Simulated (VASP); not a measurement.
# LuAs (Pm-3m) in VASP: further runs, part 2 of 2

VASP 6.6.1. Earlier steps stand in the parts before.

### Step 3. Single point, PBE

Contents of INCAR:

```
ALGO = Normal
EDIFF = 1E-6
ENCUT = 600
GGA = PE
GGA_COMPAT = F
ISIF = 2
ISMEAR = -1
LASPH = T
LCHARG = T
LELF = T
LREAL = F
LVHAR = T
LWAVE = F
NBANDS = 22
NELM = 120
PREC = Accurate
SIGMA = 0.02
```

Contents of KPOINTS:

```
k-points
0
Gamma
  6 6 6
```

Contents of POSCAR:

```
LuAs
1.0
    3.4948491057      0.0000000000      0.0000000000
    0.0000000000      3.4948491057      0.0000000000
    0.0000000000      0.0000000000      3.4948491057
Lu As
1 1
Direct
    0.0000000000      0.0000000000      0.0000000000
    0.5000000000      0.5000000000      0.5000000000
```

Potentials or basis: VASP PAW PBE potentials, release 64 (Lu, As).

Started as:

```
$ cat potpaw_PBE.64/Lu/POTCAR potpaw_PBE.64/As/POTCAR > POTCAR
$ mpirun -np 1 vasp_std > vasp.out
```

OUTCAR:

```text
EDIFF = 1E-6
   ENCUT = 600
   GGA = PE
   ISIF = 2
   ISMEAR = -1
   LASPH = T
   LREAL = F
   NELM = 120
   PREC = Accurate

 ion  position               nearest neighbor table
   1  0.000  0.000  0.000-   2 3.03   2 3.03   2 3.03   2 3.03   2 3.03   2 3.03   2 3.03   2 3.03

   2  0.500  0.500  0.500-   1 3.03   1 3.03   1 3.03   1 3.03   1 3.03   1 3.03   1 3.03   1 3.03

  LATTYP: Found a simple cubic cell.
 ALAT       =     3.4948491057

  Lattice vectors:

 A1 = (   3.4948491057,   0.0000000000,   0.0000000000)
 A2 = (   0.0000000000,   3.4948491057,   0.0000000000)
 A3 = (   0.0000000000,   0.0000000000,   3.4948491057)

Analysis of symmetry for initial positions (statically):
=====================================================================
 Subroutine PRICEL returns:
 Original cell was already a primitive cell.

 Routine SETGRP: Setting up the symmetry group for a
 simple cubic supercell.

 Subroutine GETGRP returns: Found 48 space group operations
 (whereof 48 operations were pure point group operations)
 out of a pool of 48 trial point group operations.

The static configuration has the point symmetry O_h .

Analysis of symmetry for dynamics (positions and initial velocities):
=====================================================================
 Subroutine PRICEL returns:
 Original cell was already a primitive cell.

 Routine SETGRP: Setting up the symmetry group for a
 simple cubic supercell.

 Subroutine GETGRP returns: Found 48 space group operations
 (whereof 48 operations were pure point group operations)
 out of a pool of 48 trial point group operations.

The dynamic configuration has the point symmetry O_h .

 Subroutine INISYM returns: Found 48 space group operations
[... 101 lines left out ...]
   TEBEG  =    0.0;   TEEND  =   0.0 temperature during run
   PSTRESS=    0.0 pullay stress
   NELECT =      30.0000    total number of electrons
   NUPDOWN=      -1.0000    fix difference up-down
   EMIN   =  10.00;   EMAX   =-10.00  energy-range for DOS
   EFERMI =   0.00;   METHOD = LEGACY
   ISMEAR =    -1;   SIGMA  =   0.02  broadening in eV -4-tet -1-fermi 0-gaus
   EFERMI_NEDOS =   21; number of points for ismear=-14 and -15
   IALGO  =     38    algorithm
   IMIX   =      4    mixing-type and parameters
     AMIX     =   0.40;   BMIX     =  1.00
     AMIX_MAG =   1.60;   BMIX_MAG =  1.00
  volume/ion in A,a.u.               =      21.34       144.03
  Fermi-wavevector in a.u.,A,eV,Ry     =   1.455527  2.750546 28.824728  2.118558
  Thomas-Fermi vector in A             =   2.572551
   LORBIT       =      0    0 simple, 1 ext, 2 COOP (PROOUT), +10 PAW based schemes
   GGA     = PE    functional components
   LHFCALC =     F    Hartree Fock is set to
   AEXX    =    0.0000 exact exchange contribution
   IVDW    =     0    specifies the selected vdW correction
   LEPSILON=     F    determine dielectric tensor
   LRPA    =     F    only Hartree local field effects (RPA)
 non-spin polarized calculation
  energy-cutoff  :      600.00
  volume of cell :       42.69
 maximum number of plane-waves:      1452
 NGX is ok and might be reduce to    28
   NGX = 13   NGY = 13   NGZ = 13

 number of electron      29.9999993 magnetization

 Free energy of the ion-electron system (eV)
  ---------------------------------------------------
  ext. energy  EPLUGINS =         0.00000000
  ---------------------------------------------------
  free energy    TOTEN  =       -11.00488324 eV

  energy without entropy =      -11.00376837  energy(sigma->0) =      -11.00432581

 E-fermi :   4.7338     XC(G=0): -11.2360

 val. band max:        4.6746084298   @ k =   0.1667   0.0000   0.0000
 cond. band min:       4.7541017780   @ k =   0.3333   0.0000   0.0000
 fundamental gap:      0.0794933482
 Fermi energy:         4.7338422543

 k-point     1 :       0.0000    0.0000    0.0000
  band No.  band energies     occupation
      1     -51.8463      2.00000
      2     -22.4222      2.00000
      3     -22.4222      2.00000
      4     -22.4222      2.00000
      5      -7.5456      2.00000
      6      -0.5688      2.00000
[... 489 lines left out ...]
     21      12.2628      0.00000
     22      12.6795      0.00000

------------------------ aborting loop because EDIFF is reached ----------------------------------------

  FORCE on cell =-STRESS in cart. coord.  units (eV):
  Direction    XX          YY          ZZ          XY          YZ          ZX
  --------------------------------------------------------------------------------------
  -------------------------------------------------------------------------------------
  Total        0.4617252      0.4617252      0.4617252      0.0000000      0.0000000      0.0000000
  in kB       17.3304109     17.3304109     17.3304109      0.0000000      0.0000000      0.0000000
  external PRESSURE =      17.3304109 kB  Pullay stress =       0.0000000 kB

 VOLUME and BASIS-vectors are now :
 -----------------------------------------------------------------------------
  energy-cutoff  :      600.00
  volume of cell :       42.69
      direct lattice vectors                 reciprocal lattice vectors
     3.494849106  0.000000000  0.000000000     0.286135387  0.000000000  0.000000000
     0.000000000  3.494849106  0.000000000     0.000000000  0.286135387  0.000000000
     0.000000000  0.000000000  3.494849106     0.000000000  0.000000000  0.286135387

 POSITION                                       TOTAL-FORCE (eV/Angst)
 -----------------------------------------------------------------------------------
      0.00000      0.00000      0.00000         0.000000      0.000000      0.000000
      1.74742      1.74742      1.74742         0.000000      0.000000      0.000000
 -----------------------------------------------------------------------------------
    total drift:                               -0.000000     -0.000000     -0.000000

  FREE ENERGIE OF THE ION-ELECTRON SYSTEM (eV)
  ---------------------------------------------------
  free  energy   TOTEN  =       -11.0048832440 eV

  energy  without entropy=      -11.0037683670  energy(sigma->0) =      -11.00432581
```

stdout:

```text
POSCAR found type information on POSCAR LuAs
 POSCAR found :  2 types and       2 ions
 scaLAPACK will be used
 LDA part: xc-table for (Slater+PW92), standard interpolation
 POSCAR, INCAR and KPOINTS ok, starting setup
 FFT: planning ... GRIDC
 FFT: planning ... GRID_SOFT
 FFT: planning ... GRID
 WAVECAR not read
 entering main loop
```

Wall time 17 s (1 thread of Intel Xeon (Emerald Rapids), shared host); peak memory 0.18 GiB.

Results:

```yaml
Free_energy: -11.0049 eV
Pressure: 1.7 GPa
Band_gap_on_the_k_mesh: zero (bands 15 and 16 overlap by 0.78 eV)
```

Caveat: the structure was generated, so it needn't be the stable form of LuAs; spin-orbit coupling is left out, which moves the levels of the heavy elements.

### Step 4. Single point, r2SCAN

POSCAR is that of step 3.

Contents of INCAR.step1:

```
PREC = Accurate
ENCUT = 660
ISMEAR = -1
SIGMA = 0.02
LREAL = F
LASPH = T
NELM = 120
NBANDS = 22
GGA = PE
ALGO = Normal
EDIFF = 1E-5
LWAVE = T
LCHARG = F
GGA_COMPAT = F
```

Contents of INCAR.step2:

```
PREC = Accurate
ENCUT = 660
EDIFF = 1E-6
ISMEAR = -1
SIGMA = 0.02
LREAL = F
LASPH = T
NELM = 120
ALGO = Normal
ISIF = 2
LWAVE = F
LCHARG = T
METAGGA = R2SCAN
LMIXTAU = T
LELF = T
LVHAR = T
NBANDS = 22
ISTART = 1
GGA_COMPAT = F
```

Contents of KPOINTS:

```
regular mesh
0
Gamma
  6 6 6
```

Started as:

```
$ cat potpaw_PBE.64/Lu/POTCAR potpaw_PBE.64/As/POTCAR > POTCAR
$ cp INCAR.step1 INCAR
$ mpirun -np 1 vasp_std > vasp.out
$ cp INCAR.step2 INCAR
$ mpirun -np 1 vasp_std > vasp.out
```

It took 71 s on 1 thread of Intel Xeon 8481C, shared host; peak memory 0.2 GiB.

It converged, with:

```
Free energy            : -54.8938 eV
Pressure               : 0.4 GPa
Band gap on the k mesh : zero (bands 15 and 16 overlap by 0.43 eV)
```

Levels at points of the mesh, in eV from the Fermi level:
| k point | band 12 | band 13 | band 14 | band 15 | band 16 | band 17 | band 18 | band 19 |
| --- | --- | --- | --- | --- | --- | --- | --- | --- |
| (0.00, 0.00, 0.00) | -5.67 | -0.60 | -0.60 | 0.09 | 0.09 | 0.09 | 3.10 | 4.48 |
| (0.50, 0.00, 0.00) | -5.66 | -5.66 | -1.01 | -1.01 | 0.52 | 4.94 | 5.67 | 6.17 |
| (0.50, 0.50, 0.00) | -5.66 | -3.80 | -3.80 | -1.10 | 1.52 | 2.40 | 2.40 | 3.34 |
| (0.50, 0.50, 0.50) | -5.58 | -4.69 | -4.69 | -4.69 | 3.71 | 3.71 | 3.71 | 6.54 |

Caveat: the structure was generated, so it needn't be the stable form of LuAs; semilocal functionals underestimate gaps, and a narrow one can read as zero; the PAW data sets were made with another functional, which shifts forces and pressure a little; spin-orbit coupling is left out, which moves the levels of the heavy elements.

### Step 5. Overview

| level | spin | k mesh | cutoff (eV) | gap on the mesh (eV) | pressure (GPa) |
| --- | --- | --- | --- | --- | --- |
| PBE | non-collinear, zero start, SOC | 4 × 4 × 4 | 600 | - | 0.7 |
| PBE | off | 6 × 6 × 6 | 600 | none | 1.7 |
| r2SCAN | off | 6 × 6 × 6 | 660 | none | 0.4 |

Alike in all rows: task single point; potentials or basis VASP PAW PBE potentials, release 64 (Lu, As); cell as given; smearing fermi-dirac 0.02 eV.

Caveats: some runs use coarse meshes; the structure was generated, so it needn't be the stable form of LuAs; spin-orbit coupling is left out, which moves the levels of the heavy elements (at least some runs); semilocal functionals underestimate gaps, and a narrow one can read as zero (at least some runs); the PAW data sets were made with another functional, which shifts forces and pressure a little (at least some runs).

Total energies depend on the potentials used, so only differences within one code and one set of settings carry meaning.

The gap in the log of VASP goes by the Fermi energy; the results here count the filled bands.